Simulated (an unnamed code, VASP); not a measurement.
# C ((9,9) graphene nanotube bundle) in two plane-wave programs

Aim: how closely do two programs agree when they are given the same cell, functional and k mesh? Of the first pair: The structure shown is the start of the unnamed-code relaxation below; VASP solves that cell, so the two are compared at the walk's first step.

Calculated with the unnamed code; plane waves, with VASP 6.6.1 beside it; PBE with D4.

## (1) The structure

The cell holds 108 atoms: 108 C. Its edges and angles: a = 15.497 Å, b = 15.501 Å, c = 7.442 Å, α = 90.0°, β = 90.0°, γ = 120.0°. It derives from C (graphene). Graphene sheet (a = 2.46 A) rolled into an (9,9) tube of diameter 12.21 A, 3 periods, hexagonal bundle with 3.3 A between walls; (so at first; earlier steps may have moved the atoms), displaced by a Gaussian of 0.02 A. The structure's axis is c.

## (2) the unnamed code: relaxation, PBE with D4

The unnamed code runs on its default PAW (the set named soft_2) files.

The two programs are compared at the cell with which this relaxation starts, whose forces are those of its first step.

input.yaml

```yaml
crystal:
  lattice:
    - [15.49709, -0.00289, -0.00504]
    - [-7.75105, 13.42368, 0.00628]
    - [-0.0024, 0.00207, 7.44205]
  atoms:
    - { symbol: C, position: [0.42286, 0.05254, 0.16696] }
    - { symbol: C, position: [0.44173, 0.10536, 0.00023] }
    - { symbol: C, position: [0.4618, 0.20675, 8.0e-05] }
    - { symbol: C, position: [0.46195, 0.25323, 0.16666] }
    - { symbol: C, position: [0.44237, 0.33487, 0.16649] }
    - { symbol: C, position: [0.42378, 0.36906, 0.99973] }
    - { symbol: C, position: [0.37029, 0.42298, 0.3329] }
    - { symbol: C, position: [0.33634, 0.44186, 0.16615] }
    - { symbol: C, position: [0.25504, 0.46197, 0.166] }
    - { symbol: C, position: [0.20869, 0.46211, 0.99927] }
    - { symbol: C, position: [0.10745, 0.44253, 0.99916] }
    - { symbol: C, position: [0.05465, 0.42394, 0.16578] }
    - { symbol: C, position: [0.94721, 0.37044, 0.16572] }
    - { symbol: C, position: [0.89437, 0.33648, 0.33238] }
    - { symbol: C, position: [0.79293, 0.25515, 0.33236] }
    - { symbol: C, position: [0.74645, 0.2088, 0.16571] }
    - { symbol: C, position: [0.66481, 0.10754, 0.16577] }
    - { symbol: C, position: [0.63063, 0.05475, 0.99916] }
    - { symbol: C, position: [0.57674, 0.94734, 0.99926] }
    - { symbol: C, position: [0.55788, 0.89451, 0.16599] }
    - { symbol: C, position: [0.53779, 0.79311, 0.16615] }
    - { symbol: C, position: [0.53764, 0.74663, 0.99957] }
    - { symbol: C, position: [0.55722, 0.66499, 0.99974] }
    - { symbol: C, position: [0.57581, 0.63081, 0.16651] }
    - { symbol: C, position: [0.62929, 0.57689, 0.16668] }
    - { symbol: C, position: [0.66323, 0.55799, 0.0001] }
    - { symbol: C, position: [0.74452, 0.53786, 0.00024] }
    - { symbol: C, position: [0.79087, 0.53773, 0.16697] }
    - { symbol: C, position: [0.89212, 0.5573, 0.16708] }
    - { symbol: C, position: [0.94492, 0.57593, 0.00045] }
[... 72 atom lines left out ...]
    - { symbol: C, position: [0.05236, 0.62945, 0.66718] }
    - { symbol: C, position: [0.10521, 0.6634, 0.83386] }
    - { symbol: C, position: [0.20664, 0.74473, 0.83385] }
    - { symbol: C, position: [0.25312, 0.79109, 0.0005] }
    - { symbol: C, position: [0.33478, 0.89234, 0.00045] }
    - { symbol: C, position: [0.36895, 0.94512, 0.83373] }
kpoints:
  mp_grid: { grid: [1, 1, 2] }
hamiltonian:
  xc: pbe
  dispersion: d4
scf:
  occupations: { method: gaussian, width: 0.025 }
output:
  forces: true
  eigenvalues: true
  stress: true
relax:
  f_tol: 0.05
  max_steps: 70
```

Started as:

```console
$ dft run input.yaml --threads 4 --pin off --max-ram 8192MiB --backend cpu --events-out ev --progress --plain --runs-dir out
```

Numbers of over 12 decimals in the logs are rounded to 6 here.

The log of the run:

```text
Warning: at least one further symmetry operation maps every atom of the structure, as the run holds it, onto an atom to within 2.91e-5 (fractional), and is not used: no operation is sought that the atoms, as the run holds them, miss by more than 2.00e-5, twice crystal.symmetry.tolerance (1.0e-5). The run uses 1 unitary operations. The run imposes no operation that its atoms and lattice do not hold. Figures that only  [...]
Warning: output.stress: scf.convergence.dr2_threshold = 1e-7 eV (the SCF's general default) is looser than the 1.08e-8 eV advised for a printed stress (1e-10 eV for each atom of the cell: 108). What an SCF threshold leaves in a stress goes as its square root, and in the free energy as the threshold itself, and one threshold admits the most on a small cell: [figures from the program's tests cut] Every solve of this ru [...]
Engine: dft, aarch64-unknown-linux-gnu
Pseudopotentials: kind: paw
Pseudopotential: C, paw, valence charge 4, recommended cutoff 420 eV (normal), C.paw
Functional definition: PBE
  parameter kappa = 0.804
  parameter beta = 0.066725
  exchange = pbe_x(kappa = kappa, mu = beta*pi^2/3)
  correlation = pbe_c(beta = beta)
Crystal: 108 atoms, lattice volume = 1547.988 Å³
Basis set: ecut = 420 eV, 30301 PW (Γ), exchange–correlation on 216×216×100 points (8 copies of the dense FFT grid, shifted against one another)
Bands: 324, of which v1, the nominal top of the filled ones, is band 216 counted from 1 (215 counted from 0)
Symmetry: 1 space group operations
Space group: P1 (ITA 1), of the structure as read, at distance tolerance 1.2e-4 Å
k-points: 2
Non-local potential: C, projectors of the file, l = 0: 2, l = 1: 2, l = 2: 1
PAW form: soft (Blöchl's): semilocal exchange-correlation on the pseudo side does not see the compensation charge
PAW one-centre angular grid: C, 110 points (default); XC on 64 Gauss nodes
Initial density: superposition of atomic densities (neutral atoms: chi_scale 0, normalization atom), corrected by the library's trained network
Initial wavefunctions: pseudopotential atomic-orbital guess
Functional: x = pbe(κ = 0.804, μ = 0.219515), c = pbe(β = 0.066725)
SCF iter   1: F=—  HF=-27108.999238 eV  |F-HF|=—  |Δ(HF+E_count)|=         —  Δρ=3.71e-3  dr2=5.69e-1  ethr=1.77e-3  ⟨swp⟩=7.0  Hψ=3109  notcnv=0  defer=151
preconditioner: auto → Resta (q_TF=auto, 2.206 Å⁻¹)  ε∞=2.7  [insulator: Δε(μ)=0.227 eV  Ē_g=15.016 eV  σ=0.025 eV  W_gap=1.00  n_scr=280 (ndim 8)  ℏωp=19.6 eV  f_vac=0.370  D(μ)=0.00/eV (n_scr^D=0)  ε∞_Penn≈2.7  vacuum switching on, ρ_ref=1.6e-2 e/Å³]
SCF iter   2: F=—  HF=-27108.906590 eV  |F-HF|=—  |Δ(HF+E_count)|=   9.26e-2  Δρ=1.80e-3  dr2=6.81e-2  ethr=1.32e-4  ⟨swp⟩=2.0  Hψ=986  notcnv=0  defer=200
SCF iter   3: F=—  HF=-27108.903692 eV  |F-HF|=—  |Δ(HF+E_count)|=   2.90e-3  Δρ=6.87e-4  dr2=1.07e-2  ethr=1.58e-5  ⟨swp⟩=2.0  Hψ=790  notcnv=0  defer=200
SCF iter   4: F=—  HF=-27108.904597 eV  |F-HF|=—  |Δ(HF+E_count)|=   9.05e-4  Δρ=2.43e-4  dr2=1.23e-3  ethr=2.48e-6  ⟨swp⟩=2.0  Hψ=748  notcnv=0  defer=200
SCF iter   5: F=—  HF=-27108.905244 eV  |F-HF|=—  |Δ(HF+E_count)|=   6.47e-4  Δρ=6.90e-5  dr2=8.84e-5  ethr=2.86e-7  ⟨swp⟩=2.0  Hψ=851  notcnv=0  defer=200
SCF iter   6: F=—  HF=-27108.905315 eV  |F-HF|=—  |Δ(HF+E_count)|=   7.12e-5  Δρ=5.44e-5  dr2=1.87e-4  ethr=1.45e-8  ⟨swp⟩=30.0  Hψ=6185  notcnv=0
SCF iter   7: F=-27108.905284 eV  HF=-27108.905291 eV  |F-HF|=6.56e-6  |Δ(HF+E_count)|=   2.44e-5  Δρ=1.44e-5  dr2=8.37e-6  ethr=1.45e-8  ⟨swp⟩=8.0  Hψ=2743  notcnv=0
[...]
- { symbol: C, position: [0.437272, 0.103066, 0.00021117] }
    - { symbol: C, position: [0.456778, 0.203548, 6.668598669164036e-5] }
    - { symbol: C, position: [0.457066, 0.249470, 0.166651] }
    - { symbol: C, position: [0.438546, 0.331086, 0.166487] }
    - { symbol: C, position: [0.420644, 0.365176, 0.999732] }
    - { symbol: C, position: [0.367793, 0.418895, 0.332903] }
    - { symbol: C, position: [0.334186, 0.437391, 0.166154] }
    - { symbol: C, position: [0.253212, 0.456918, 0.166011] }
    - { symbol: C, position: [0.207569, 0.457210, 0.999276] }
    - { symbol: C, position: [0.107410, 0.438700, 0.999172] }
    - { symbol: C, position: [0.055400, 0.420796, 0.165794] }
    - { symbol: C, position: [0.948796, 0.367926, 0.165739] }
    - { symbol: C, position: [0.896681, 0.334306, 0.332391] }
    - { symbol: C, position: [0.796165, 0.253302, 0.332390] }
    - { symbol: C, position: [0.750232, 0.207652, 0.165739] }
    - { symbol: C, position: [0.668601, 0.107484, 0.165798] }
    - { symbol: C, position: [0.634510, 0.055480, 0.999178] }
    - { symbol: C, position: [0.580802, 0.948902, 0.999282] }
    - { symbol: C, position: [0.562316, 0.896802, 0.166017] }
    - { symbol: C, position: [0.542808, 0.796319, 0.166161] }
    - { symbol: C, position: [0.542520, 0.750398, 0.999579] }
    - { symbol: C, position: [0.561036, 0.668780, 0.999740] }
    - { symbol: C, position: [0.578938, 0.634689, 0.166498] }
    - { symbol: C, position: [0.631786, 0.580969, 0.166660] }
[...]
- { symbol: C, position: [0.892168, 0.561161, 0.833725] }
    - { symbol: C, position: [0.944177, 0.579069, 0.667101] }
    - { symbol: C, position: [0.050782, 0.631944, 0.667157] }
    - { symbol: C, position: [0.102899, 0.665562, 0.833839] }
    - { symbol: C, position: [0.203413, 0.746566, 0.833836] }
    - { symbol: C, position: [0.249346, 0.792218, 0.0004883] }
    - { symbol: C, position: [0.330981, 0.892384, 0.00043147] }
    - { symbol: C, position: [0.365070, 0.944386, 0.833718] }
```

The job ended after 2 min (4 threads of Arm Neoverse V1, shared host; peak memory 4.8 GiB).

In the SCF lines HF is the Harris–Foulkes energy and dr2 the Hartree energy of the density residual, in eV; the loop may stop once dr2 is under the threshold and the program's other checks hold. Hψ counts applications of the Hamiltonian.

## (3) VASP: single point, PBE with D4, start cell, pair 1

The same cell, functional, mesh and smearing now go to VASP, with its own data sets.

Lines of VASP's logs that name or quote its potential files are left out.

INCAR

```
SYSTEM = C
PREC = Accurate
ENCUT = 520
EDIFF = 1E-06
NELM = 120
ISMEAR = 0
SIGMA = 0.025
LREAL = Auto
ALGO = Normal
GGA = PE
IVDW = 13
NBANDS = 296
LORBIT = 11
LWAVE = .FALSE.
LCHARG = .FALSE.
ISIF = 2
LASPH = .TRUE.
GGA_COMPAT = .FALSE.
KPAR = 2
```

POSCAR

```
C
1.0
   15.4970900000     -0.0028900000     -0.0050400000
   -7.7510500000     13.4236800000      0.0062800000
   -0.0024000000      0.0020700000      7.4420500000
C
108
Direct
    0.4228595128      0.0525379877      0.1669546169
    0.4417301719      0.1053575578      0.0002214454
    0.4618093339      0.2067548641      0.0000778144
    0.4619540937      0.2532316073      0.1666594492
    0.4423691802      0.3348667294      0.1664877165
    0.4237817388      0.3690576613      0.9997336994
    0.3702870511      0.4229757440      0.3328957244
    0.3363394463      0.4418563374      0.1661554222
    0.2550345151      0.4619624989      0.1660027702
    0.2086918311      0.4621031375      0.9992631689
    0.1074459573      0.4425338106      0.9991573669
    0.0546489906      0.4239342801      0.1657737394
    0.9472112311      0.3704427102      0.1657201395
    0.8943702636      0.3364755461      0.3323696060
    0.7929291502      0.2551521084      0.3323560947
    0.7464451116      0.2087970074      0.1657071422
    0.6648066346      0.1075428999      0.1657731301
    0.6306357692      0.0547523200      0.9991536238
    0.5767369350      0.9473399472      0.9992597191
    0.5578772349      0.8945121853      0.1659906654
    0.5377950141      0.7931173587      0.1661522085
    0.5376456586      0.7466314265      0.9995728178
    0.5572207249      0.6649938198      0.9997400669
    0.5758174379      0.6308128212      0.1665030400
    0.6292831611      0.5768798332      0.1666743413
    0.6632334547      0.5579960098      0.0000969914
    0.7445305994      0.5378699826      0.0002406968
    0.7908711713      0.5377251232      0.1669735817
    0.8921180446      0.5573093487      0.1670838509
    0.9449138186      0.5759280018      0.0004517847
[... 72 atom lines left out ...]
    0.0523591214      0.6294518539      0.6671765081
    0.1052025226      0.6634023809      0.8338626302
    0.2066366044      0.7447332708      0.8338492562
    0.2531172104      0.7910901089      0.0005004443
    0.3347777764      0.8923367689      0.0004523939
    0.3689538920      0.9451206471      0.8337273784
```

KPOINTS

```
Automatic mesh
0
Gamma
1 1 2
0 0 0
```

The projector-augmented-wave data sets are C (PBE family, release 64).

Started as:

```console
$ mpirun -np 8 vasp_std
```

The log of the run:

```text
[banner, memory and clock lines left out]
running    8 mpi-ranks, on    1 nodes
[...]
|                                                                             |
|           W    W    AA    RRRRR   N    N  II  N    N   GGGG   !!!           |
|           W    W   A  A   R    R  NN   N  II  NN   N  G    G  !!!           |
|           W    W  A    A  R    R  N N  N  II  N N  N  G       !!!           |
|           W WW W  AAAAAA  RRRRR   N  N N  II  N  N N  G  GGG   !            |
|           WW  WW  A    A  R   R   N   NN  II  N   NN  G    G                |
|           W    W  A    A  R    R  N    N  II  N    N   GGGG   !!!           |
|                                                                             |
|     For optimal performance we recommend to set                             |
|       NCORE = 2 up to number-of-cores-per-socket                            |
|     NCORE specifies how many cores store one orbital (NPAR=cpu/NCORE).      |
|     This setting can greatly improve the performance of VASP for DFT.       |
[...]
|                                                                             |
|        The reciprocal lattice is triclinic,                                 |
|        whereas your k-lattice is base-centered monoclinic.                  |
|                                                                             |
|     Results are often still useful ...                                      |
|                                                                             |

 POSCAR, INCAR and KPOINTS ok, starting setup
[...]
entering main loop
       N       E                     dE             d eps       ncg     rms          rms(c)
DAV:   1     0.261161645640E+04    0.26116E+04   -0.20276E+05  1184   0.128E+03
DAV:   2    -0.725086315798E+03   -0.33367E+04   -0.31879E+04  1568   0.302E+02
DAV:   3    -0.104110113425E+04   -0.31601E+03   -0.31204E+03  1424   0.915E+01
DAV:   4    -0.105031930313E+04   -0.92182E+01   -0.91733E+01  1552   0.174E+01
[...]
DAV:  18    -0.989064910214E+03   -0.62408E-04   -0.24935E-06  1024   0.206E-03    0.108E-03
DAV:  19    -0.989064912731E+03   -0.25169E-05   -0.12210E-07   840   0.716E-04    0.761E-04
DAV:  20    -0.989064913185E+03   -0.45408E-06   -0.39791E-08   784   0.393E-04
   1 F= -.10035732E+04 E0= -.10035732E+04  d E =-.311456E-09
```

Parts of OUTCAR (step 3):

```text
  FREE ENERGIE OF THE ION-ELECTRON SYSTEM (eV)
  ---------------------------------------------------
  free  energy   TOTEN  =     -1003.5731992294 eV

  energy  without entropy=    -1003.5731992291  energy(sigma->0) =    -1003.57319923
```

The run ends at a pressure of -4.65 GPa, with forces up to 0.11 eV/Å.

## (4) Differences

Known differences besides the potentials themselves: the cutoff is 420 eV in the unnamed code and 520 eV in VASP (PREC = Accurate, projectors in real space). Total energies have different zeros and are not compared.

Forces on 9 of the 108 atoms, those with the largest forces and the largest differences (eV/Å; atoms numbered as in POSCAR):

```csv
atom,"unnamed code x, y, z","VASP x, y, z"
C27,"0.022, 0.115, -0.001","0.018, 0.103, -0.001"
C51,"0.088, -0.077, 0.000","0.082, -0.068, 0.001"
C64,"-0.025, 0.115, 0.002","-0.024, 0.105, 0.001"
C69,"-0.085, 0.080, 0.001","-0.079, 0.071, 0.000"
C81,"-0.023, -0.115, 0.001","-0.022, -0.103, 0.000"
C94,"0.083, 0.083, -0.001","0.079, 0.077, 0.000"
C97,"0.063, 0.081, 0.000","0.048, 0.077, 0.000"
C102,"-0.047, 0.085, 0.004","-0.051, 0.073, 0.003"
C105,"-0.088, 0.077, 0.001","-0.079, 0.071, 0.000"
```

The forces differ by 5.1 meV/Å r.m.s., which is 9.0 % of the r.m.s. force of 0.057 eV/Å (both taken over all components). Where the cell holds vacuum, a pressure given here is an average over it and none of the material.

## (5) the unnamed code: relaxation, PBE with D4

This run makes the geometry at which the two programs are then compared.

The structure compared here is the end of the unnamed-code relaxation.

This is the run of step 2 again, met here at its other cell.

## (6) VASP: single point, PBE with D4, relaxed atoms in a fixed cell, pair 2

The same cell, functional, mesh and smearing now go to VASP, with its own data sets.

INCAR, as its differences from that of step 3:

```diff
@@ -2,3 +2,3 @@
 PREC = Accurate
-ENCUT = 520
+ENCUT = 600
 EDIFF = 1E-06
```

POSCAR

```
C
1.0
   15.4970900000     -0.0028900000     -0.0050400000
   -7.7510500000     13.4236800000      0.0062800000
   -0.0024000000      0.0020700000      7.4420500000
C
108
Direct
    0.4187800000      0.0509700000      0.1669466667
    0.4372650000      0.1030700000      0.0002116667
    0.4567750000      0.2035500000      0.0000683333
    0.4570633333      0.2494700000      0.1666500000
    0.4385466667      0.3310900000      0.1664883333
    0.4206416667      0.3651800000      0.9997333333
    0.3677933333      0.4188966667      0.3329033333
    0.3341900000      0.4373950000      0.1661533333
    0.2532133333      0.4569250000      0.1660100000
    0.2075700000      0.4572150000      0.9992766667
    0.1074100000      0.4387050000      0.9991733333
    0.0554000000      0.4207966667      0.1657950000
    0.9488000000      0.3679300000      0.1657400000
    0.8966800000      0.3343083333      0.3323900000
    0.7961666667      0.2533000000      0.3323916667
    0.7502300000      0.2076500000      0.1657416667
    0.6686000000      0.1074866667      0.1657983333
    0.6345100000      0.0554800000      0.9991783333
    0.5808000000      0.9489000000      0.9992833333
    0.5623150000      0.8968000000      0.1660183333
    0.5428050000      0.7963200000      0.1661616667
    0.5425166667      0.7504000000      0.9995800000
    0.5610333333      0.6687800000      0.9997416667
    0.5789383333      0.6346900000      0.1664966667
    0.6317866667      0.5809733333      0.1666600000
    0.6653900000      0.5624750000      0.0000766667
    0.7463666667      0.5429450000      0.0002200000
    0.7920100000      0.5426550000      0.1669533333
    0.8921700000      0.5611650000      0.1670566667
    0.9441800000      0.5790733333      0.0004350000
[... 72 atom lines left out ...]
    0.0507800000      0.6319400000      0.6671566667
    0.1029000000      0.6655616667      0.8338400000
    0.2034133333      0.7465700000      0.8338383333
    0.2493500000      0.7922200000      0.0004883333
    0.3309800000      0.8923833333      0.0004316667
    0.3650700000      0.9443900000      0.8337183333
```

KPOINTS is that of step 3.

Started as:

```console
$ mpirun -np 8 vasp_std
```

The log of the run:

```text
[banner, memory and clock lines left out]
running    8 mpi-ranks, on    1 nodes
[...]
[... a notice as in an earlier step ...]

 LDA part: xc-table for (Slater+PW92), standard interpolation
 [... a notice as in an earlier step ...]

 POSCAR, INCAR and KPOINTS ok, starting setup
[...]
entering main loop
       N       E                     dE             d eps       ncg     rms          rms(c)
DAV:   1     0.281268256567E+04    0.28127E+04   -0.21939E+05  1184   0.144E+03
DAV:   2    -0.698159639257E+03   -0.35108E+04   -0.33343E+04  1568   0.314E+02
DAV:   3    -0.104388241720E+04   -0.34572E+03   -0.34154E+03  1424   0.963E+01
DAV:   4    -0.105397624833E+04   -0.10094E+02   -0.10047E+02  1536   0.182E+01
[...]
DAV:  19    -0.989726291899E+03   -0.17083E-04   -0.40993E-07   824   0.888E-04    0.481E-04
DAV:  20    -0.989726294424E+03   -0.25245E-05   -0.88617E-08   832   0.497E-04    0.282E-04
DAV:  21    -0.989726294482E+03   -0.57993E-07   -0.18264E-08   840   0.267E-04
   1 F= -.10040877E+04 E0= -.10040871E+04  d E =-.135335E-02
```

OUTCAR, selected parts (step 6):

```text
  FREE ENERGIE OF THE ION-ELECTRON SYSTEM (eV)
  ---------------------------------------------------
  free  energy   TOTEN  =     -1004.0877412794 eV

  energy  without entropy=    -1004.0863879329  energy(sigma->0) =    -1004.08706461
```

The run ends at a pressure of -2.58 GPa, with forces up to 0.041 eV/Å.

## (7) Side by side

What differs besides the data sets and the points named for the pairs above, as far as they apply: the cutoff is 420 eV in the unnamed code and 600 eV in VASP (PREC = Accurate, projectors in real space). Total energies have different zeros and are not compared.

Compared:

| quantity | unnamed code | VASP | difference |
| --- | --- | --- | --- |
| pressure (GPa) | -2.59 | -2.58 | 0.00 |
| gap on the k mesh (eV) | 0.088 | 0.087 | +0.001 |

Forces on 10 of the 108 atoms, those with the largest forces and the largest differences (eV/Å; atoms numbered as in POSCAR):

```csv
atom,"unnamed code x, y, z","VASP x, y, z"
C17,"0.015, 0.039, 0.000","0.008, 0.038, 0.001"
C29,"-0.042, -0.006, -0.001","-0.039, -0.012, 0.000"
C35,"-0.015, -0.039, 0.000","-0.008, -0.038, -0.001"
C47,"0.041, 0.007, 0.000","0.039, 0.012, 0.000"
C64,"0.037, 0.003, 0.001","0.036, -0.006, 0.000"
C65,"-0.041, -0.006, -0.001","-0.039, -0.012, 0.000"
C77,"0.027, -0.033, 0.001","0.030, -0.027, 0.000"
C78,"-0.022, 0.020, 0.000","-0.014, 0.022, 0.000"
C94,"0.020, -0.029, -0.001","0.016, -0.036, -0.001"
C107,"-0.016, -0.039, -0.001","-0.008, -0.038, -0.001"
```

The forces differ by 4.0 meV/Å r.m.s., which is 19.9 % of the r.m.s. force of 0.020 eV/Å (both taken over all components). A gap on the mesh is an upper bound, since the band edges may lie between its points. Where the cell holds vacuum, a pressure given here is an average over it and none of the material.

[end of part 1 of 2]

[Lines on the potential files, build, host, timing and source positions are cut from VASP's logs without a mark.]

[Logs are printed without paths, hosts, clocks, repeated set-up lines and the standing remarks that a program may print on its own settings, such as how far it seeks lower states.]

[Hosts, paths, dates, database ids (printed as entryN), source tags and the programs' standing remarks are cut or masked in the printed files.]

[VASP runs that did not converge can be left out without a line of their own.]
